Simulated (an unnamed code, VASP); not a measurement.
# Cross-check of Te2Pd between VASP and the unnamed code, part 2 of 2

One calculation is typed for both programs; each brings its own data sets. How far apart do they land? The cell is taken from a series of runs on this material, whose earlier steps may have relaxed, scaled, displaced or heated it; both programs get it as it stands.

VASP 6.6.1 and the unnamed code.

So far: The starting structure; VASP: zone-centre phonons, PBEsol.

### 3. The unnamed code: zone-centre phonons, PBEsol

Level of this step: the unnamed code beside VASP: Kohn-Sham DFT, plane waves, PBEsol (unnamed code).

The unnamed code runs on its PAW soft_1 files.

The same cell, functional and mesh now go to the unnamed code, which takes its cutoff from its data sets.

input.yaml

```yaml
crystal:
  lattice:
    - [4.0436514096, 0.0, 0.0]
    - [-2.0218257048, 3.5019048448, 0.0]
    - [0.0, 0.0, 30.424]
  atoms:
    - { symbol: Pd, position: [0.0, 0.0, 0.328687878] }
    - { symbol: Te, position: [0.3333333333, 0.6666666667, 0.3721124752] }
    - { symbol: Te, position: [0.6666666667, 0.3333333333, 0.2852632808] }
  periodic: [true, true, false]
kpoints:
  mp_grid: { grid: [12, 12, 1] }
hamiltonian:
  xc: pbesol
  pseudopotentials: { kind: paw, paw: { folder: soft_1 }, xc_functional: pbe }
scf:
  occupations: { method: fixed }
output:
  eigenvalues: true
phonons:
  method: dfpt
```

Launch:

```bash
dft run input.yaml --threads 4 --pin off --max-ram 16384MiB --backend cpu --events-out ev --progress --plain --runs-dir out
```

Numbers of over 12 decimals in the logs are rounded to 6 here.

Output:

```text
Warning: crystal.symmetry: narrowed to the stabiliser of the run's FFT grids — unitary ops 12 → 6. A phonons.method: dfpt run fills in the rows of the dynamical matrix that it does not solve by its symmetry operations, which is exact only for operations that map its FFT grids onto themselves: filled in by any other, the frequencies could depend on the order in which like atoms are typed, or, by more than the grids' own error, on where the crystal sits among the grids' points. Excluded: 6 operations. The run can therefore solve more perturbations, solve them on more k-points, or both, and cost more. [rest of the remark cut]
Engine: dft, x86_64-unknown-linux-gnu
Pseudopotentials: kind: paw
Pseudopotential: Pd, paw, valence charge 18, recommended cutoff 420 eV (normal), soft_1/Pd.paw
Pseudopotential: Te, paw, valence charge 16, recommended cutoff 420 eV (normal), soft_1/Te.paw
Functional definition: PBEsol
  exchange = pbesol_x
  correlation = pbesol_c
Crystal: 3 atoms, lattice volume = 430.819 Å³
Basis set: ecut = 420 eV, 8429 PW (Γ), exchange–correlation on 60×60×432 points (8 copies of the dense FFT grid, shifted against one another)
Bands: 30, of which v1, the nominal top of the filled ones, is band 25 counted from 1 (24 counted from 0)
Symmetry: 12 space group operations
k-points: 43 of 144 (irreducible under 2 space group operations, time reversal used)
Non-local potential: Pd, projectors of the file, l = 0: 2, l = 1: 2, l = 2: 2, l = 3: 1
Non-local potential: Te, projectors of the file, l = 0: 2, l = 1: 2, l = 2: 2, l = 3: 1
PAW form: soft (Blöchl's): semilocal exchange-correlation on the pseudo side does not see the compensation charge
PAW frozen core: Pd, regenerated for the run's functional, and the local potential with it (the file was generated under x = pbe(κ = 0.804, μ = 0.219515), c = pbe(β = 0.066725))
PAW frozen core: Te, regenerated for the run's functional, and the local potential with it (the file was generated under x = pbe(κ = 0.804, μ = 0.219515), c = pbe(β = 0.066725))
PAW one-centre angular grid: Pd, 590 points (default); XC on 64 Gauss nodes
PAW one-centre angular grid: Te, 590 points (default); XC on 64 Gauss nodes
Initial density: superposition of atomic densities (neutral atoms: chi_scale 0, normalization atom)
Initial wavefunctions: pseudopotential atomic-orbital guess
Functional: x = pbesol(κ = 0.804, μ = 0.123457), c = pbesol(β = 0.046)
SCF iter   1: F=—  HF=-20714.151922 eV  |F-HF|=—  |Δ(HF+E_count)|=         —  Δρ=6.37e-2  dr2=2.65e1  ethr=3.10e-3  ⟨swp⟩=6.8  Hψ=6202  notcnv=0  defer=129
preconditioner: auto → Resta (q_TF=auto, 1.905 Å⁻¹)  ε∞=2.1  [insulator: Δε(μ)=1.166 eV  Ē_g=7.936 eV  n_scr=60 (ndim 8)  ℏωp=8.4 eV  f_vac=0.777  ε∞_Penn≈2.1  vacuum switching on, ρ_ref=4.6e-3 e/Å³]
SCF iter   2: F=—  HF=-20716.790183 eV  |F-HF|=—  |Δ(HF+E_count)|=    2.64e0  Δρ=6.65e-2  dr2=2.85e1  ethr=3.10e-3  ⟨swp⟩=5.7  Hψ=5022  notcnv=0  defer=128
SCF iter   3: F=—  HF=-20710.701501 eV  |F-HF|=—  |Δ(HF+E_count)|=    6.09e0  Δρ=1.26e-2  dr2=1.09e0  ethr=3.10e-3  ⟨swp⟩=4.2  Hψ=3781  notcnv=0  defer=129
SCF iter   4: F=—  HF=-20710.601258 eV  |F-HF|=—  |Δ(HF+E_count)|=   1.00e-1  Δρ=9.67e-3  dr2=6.12e-1  ethr=2.19e-3  ⟨swp⟩=3.9  Hψ=2698  notcnv=0  defer=129
SCF iter   5: F=—  HF=-20710.531743 eV  |F-HF|=—  |Δ(HF+E_count)|=   6.95e-2  Δρ=3.60e-3  dr2=8.97e-2  ethr=1.22e-3  ⟨swp⟩=2.1  Hψ=2060  notcnv=0  defer=128
SCF iter   6: F=—  HF=-20710.517729 eV  |F-HF|=—  |Δ(HF+E_count)|=   1.40e-2  Δρ=1.74e-3  dr2=2.28e-2  ethr=1.79e-4  ⟨swp⟩=2.0  Hψ=1835  notcnv=0  defer=129
SCF iter   7: F=—  HF=-20710.514699 eV  |F-HF|=—  |Δ(HF+E_count)|=   3.03e-3  Δρ=4.32e-4  dr2=1.64e-3  ethr=4.56e-5  ⟨swp⟩=2.5  Hψ=1832  notcnv=0  defer=129
SCF iter   8: F=—  HF=-20710.514315 eV  |F-HF|=—  |Δ(HF+E_count)|=   3.84e-4  Δρ=2.21e-4  dr2=3.45e-4  ethr=3.28e-6  ⟨swp⟩=2.5  Hψ=1912  notcnv=0  defer=129
SCF iter   9: F=—  HF=-20710.514257 eV  |F-HF|=—  |Δ(HF+E_count)|=   5.89e-5  Δρ=3.90e-5  dr2=9.98e-6  ethr=6.91e-7  ⟨swp⟩=2.8  Hψ=2242  notcnv=0  defer=129
SCF iter  10: F=—  HF=-20710.514259 eV  |F-HF|=—  |Δ(HF+E_count)|=   2.07e-6  Δρ=1.57e-5  dr2=1.59e-6  ethr=2.00e-8  ⟨swp⟩=3.1  Hψ=2805  notcnv=0  defer=129
SCF iter  11: F=—  HF=-20710.514336 eV  |F-HF|=—  |Δ(HF+E_count)|=   7.69e-5  Δρ=1.59e-6  dr2=2.28e-8  ethr=3.19e-9  ⟨swp⟩=3.2  Hψ=2195  notcnv=0  defer=129
SCF iter  12: F=—  HF=-20710.514336 eV  |F-HF|=—  |Δ(HF+E_count)|=   6.84e-9  Δρ=7.55e-7  dr2=2.98e-9  ethr=4.56e-11  ⟨swp⟩=4.3  Hψ=3112  notcnv=0  defer=129
SCF iter  13: F=—  HF=-20710.514336 eV  |F-HF|=—  |Δ(HF+E_count)|=  7.28e-12  Δρ=2.22e-7  dr2=2.35e-10  ethr=5.95e-12  ⟨swp⟩=3.3  Hψ=2716  notcnv=0  defer=129
SCF iter  14: F=-20710.514336 eV  HF=-20710.514336 eV  |F-HF|=6.55e-11  |Δ(HF+E_count)|=  2.55e-11  Δρ=1.46e-8  dr2=7.74e-13  ethr=1.00e-12  ⟨swp⟩=31.7  Hψ=14797  notcnv=0
SCF 1 converged in 14 iterations: F = -20710.514336 eV  dr2 = 7.74e-13
  greatest PAW one-centre occupation: 0.999 electrons in one spin orbital (limit 2), on the Pd atom at site 0 (counted from 0), in its partial waves of l = 0
DFPT response loops at Γ: preconditioner auto → none (the input reference at scf.mixing.eps_inf says where Resta's filter doesn't serve); β = 0.50; Broyden in place of MSR1
SCF converged after 14 iterations
Free energy (F): -20710.514336 eV
Harris-Foulkes:  -20710.514336 eV  (|F-HF|=6.55e-11)
Internal energy: -20710.514336 eV  (E = F + TS)
E sigma→0 (E₀):  -20710.514336 eV
Fermi energy:    -4.773913 eV
--- Per-component energies (eV) ---
  E_band       = -1554.369519
  E_kinetic    = 792.298117
  E_local      = -105694.774019  (includes V_loc(G=0)·N_el)
  E_nonlocal   = 507.093710
  E_hartree    = 52217.774833
  E_xc         = -380.716873
  E_vxc        = -378.476304  (∫ρ·V_xc dr)
  E_paw        = -12930.593846  (= ΣΔE_a)
  E_vpaw       = -1216.061024  (= ΣTr[D̂ρ^β])
  E_aug_tail   = 0.000386  (compensation charges beyond the density's cutoff)
  E_ewald      = 44777.351210
  E_core_change = 1.052148  (= ΣΔE_core)
  E_smearing   = -0.000000  (= −TS)
  E_closure    = 0.000000  (closes the sum)
  Σ components = -20710.514336   (vs F -20710.514336, Δ=0.00e0)
--- Band table (eV; the first three rows and the last of 43) ---
  k-point 0: bands = [... 21 lower, -6.5643, -5.2861, -4.7739, -4.7739, -3.0307, -3.0307, -0.7496 (-0.7499°), -0.7073, ... 1 higher]
  k-point 1: bands = [... 21 lower, -6.6481, -5.2141, -5.0727, -4.8872, -3.4336, -3.0820, -0.5494 (-0.5506°), -0.4824, ... 1 higher]
  k-point 2: bands = [... 21 lower, -6.9228, -5.7784, -5.2230, -4.8718, -4.1960, -3.1540, -0.2674 (-0.2687°), -0.1652, ... 1 higher]
  k-point 42: bands = [... 21 lower, -7.9041, -7.1641, -6.9052, -5.8695, -4.2708, -3.5834, 0.5342 (0.5342°), 0.7347, ... 1 higher]
  ° read free of the cell's end (the report's vacuum.weakly_bound_levels)
--- Phonons (Γ-DFPT): 6 representative perturbations + reference, on 43 of 144 k-points (Σ response iterations 24) ---
  ASR residual: 3.749e-5 → 0.000e0 eV/Å²; symmetrization residual: 4.153e-5 eV/Å²
  The last average, over the group as it would stand without the narrowing to the FFT grids, took up to 1.932e-5 eV/Å² of the zone centre's force constants
  ASR residual per site (eV/Å²): 3.75e-5 3.74e-6 3.64e-5
  Γ frequencies (cm⁻¹): 0.00 0.00 0.00 119.43 119.43 139.03 189.00 189.00 197.66
  non-analytic LO–TO correction: not included (Born effective charges unavailable; polar crystals: no LO–TO splitting at Γ)
```

It took 39 s on 4 threads of AMD EPYC 9R45 (Zen 5), shared host; peak memory 2.1 GiB.

In the SCF lines HF is the Harris–Foulkes energy and dr2 the Hartree energy of the density residual, in eV; the loop may stop once dr2 is under the threshold and the program's other checks hold. Hψ counts applications of the Hamiltonian.

### 4. Differences

Known differences besides the potentials themselves: fixed occupations in the unnamed code, narrow Gaussian smearing in VASP; the unnamed code cuts the interaction across the vacuum, VASP repeats the sheet without a dipole correction; the data sets hold 50 valence electrons in the unnamed code (on its PAW soft_1 files) and 22 in VASP; the cutoff is 420 eV in the unnamed code and 500 eV in VASP; the unnamed code makes its cores anew for this functional, VASP keeps those of its PBE data sets. Total energies have different zeros and are not compared.

Both answers:

| quantity | unnamed code | VASP | difference |
| --- | --- | --- | --- |
| optical mode 1 to 2 (cm⁻¹) | 119.4 | 119.3 | +0.12 % |
| optical mode 3 (cm⁻¹) | 139.0 | 139.3 | -0.18 % |
| optical mode 4 to 5 (cm⁻¹) | 189.0 | 188.9 | +0.04 % |
| optical mode 6 (cm⁻¹) | 197.7 | 197.6 | +0.02 % |

Modes are paired by rising frequency, not by their patterns, so a pair may set unlike modes beside each other; they are those without the splitting of longitudinal modes. Where the cell holds vacuum, a pressure given here is an average over it and none of the material.

### 5. Results

| Item | Value |
| --- | --- |
| r.m.s. difference of the optical zone-centre modes, each program's sorted by frequency (zone-centre phonons, PBEsol) | 0.14 cm⁻¹ |

**Reading.** The r.m.s. difference of the optical zone-centre modes, each program's sorted by frequency is 0.14 cm⁻¹ (zone-centre phonons, PBEsol). The data sets hold unlike numbers of valence electrons (50 in the unnamed code and 22 in VASP), so part of the differences may come from the potentials. How closely two codes agree says nothing of how well the functional describes the real material.

[Lines on the potential files, build, host, timing and source positions are cut from VASP's logs without a mark.]

[Logs are printed without paths, hosts, clocks, repeated set-up lines and the standing remarks that a program may print on its own settings, such as how far it seeks lower states.]

[Hosts, paths, dates, database ids (printed as entryN), source tags and the programs' standing remarks are cut or masked in the printed files.]

[VASP runs that did not converge can be left out without a line of their own.]
